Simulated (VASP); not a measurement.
Band gaps of GaSb (zinc blende) from VASP (PAW), without and with spin-orbit coupling. Semilocal levels are at their own relaxed cell, hybrids and mBJ at PBE's; 0.00 means no gap at that level. Unless said otherwise, spin-orbit coupling is left out, though it shifts the bands of the heavy elements here.

The cell of the PBEsol run:

Space group F-43m (No. 216); a = 6.1088 Å, b = 6.1088 Å, c = 6.1088 Å, α = 90.00°, β = 90.00°, γ = 90.00°

```tsv
atom	site	symmetry	x	y	z
Ga	4a	-43m	0.0000	0.0000	0.0000
Sb	4d	-43m	0.7500	0.7500	0.7500
```
(The calculation used a cell of 2 atoms; values per cell refer to that cell.)

| level | gap without SOC (eV) | gap with SOC (eV) |
|---|---|---|
| PBEsol | 0.02 | (withheld) |
| r2SCAN | 0.41 | (withheld) |

Fill in the missing entries.

- PBEsol, gap with SOC (eV): 0.00
- r2SCAN, gap with SOC (eV): 0.20

Only levels that ran to the end are used. Left out are those held back, those with too coarse a band path, GW runs whose mesh misses a band edge, hybrids' fits of cells that aren't cubic and levels without matching references; a question may draw on a part of the rest.

The compound is GaSb in the zinc blende structure.
